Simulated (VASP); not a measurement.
# Si: single point with PBE

The system is Si.

```
Si
1.0
     3.90877    0.00000    0.00000
    -1.95439    3.38510    0.00000
     0.00000    0.00000    6.30478
Si
4
Cartesian
  0.0000 2.2567 -0.0061
  1.9544 1.1284 3.1462
  0.0000 2.2567 2.3704
  1.9544 1.1284 5.5228
```

This cell differs from its parent crystal: epitaxial xy strain +2.0%.

```
Program             : VASP 6.6.1
Task                : single point
Functional          : PBE
Potentials or basis : VASP PAW PBE potentials, release 64 (Si)
Cutoff              : 520 eV
k mesh              : 12 × 12 × 4
Occupations         : fermi-dirac, width 0.02 eV
Spin                : no spin polarisation
```

```json
{"Pressure": "-1.7 GPa", "Largest force": "0.019 eV/Å", "Band gap on the k mesh": "0.41 eV, indirect (least direct gap 0.69 eV)"}
```

Forces in eV/Å, atoms in the order of the input:
```
Si   0.000  0.000 -0.019
Si   0.000  0.000 -0.019
Si   0.000  0.000  0.019
Si   0.000  0.000  0.019
```

Stress tensor (GPa, compression positive):
```
-3.06  0.00  0.00
 0.00 -3.06  0.00
 0.00  0.00  0.96
```

Levels at points of the mesh, in eV from the valence-band top:
```csv
k point,band 6,band 7,band 8,band 9,band 10,band 11
"(0.00, 0.00, 0.00)",-0.16,0.00,0.00,0.69,1.95,1.95
"(0.50, 0.00, 0.00)",-3.00,-2.80,-1.35,0.41,2.35,3.15
"(0.00, 0.00, 0.50)",-0.96,-0.96,-0.96,1.53,1.53,2.95
"(0.50, 0.00, 0.50)",-2.35,-2.22,-2.22,0.98,0.98,1.83
```

Run time: 94 s on 1 thread of AMD EPYC 7R43 64-Core Processor (Zen 3), on a shared host, peak memory 0.17 GiB.

Caveat: the cell differs from its parent crystal (epitaxial xy strain +2.0%). A k mesh can miss the band edges.
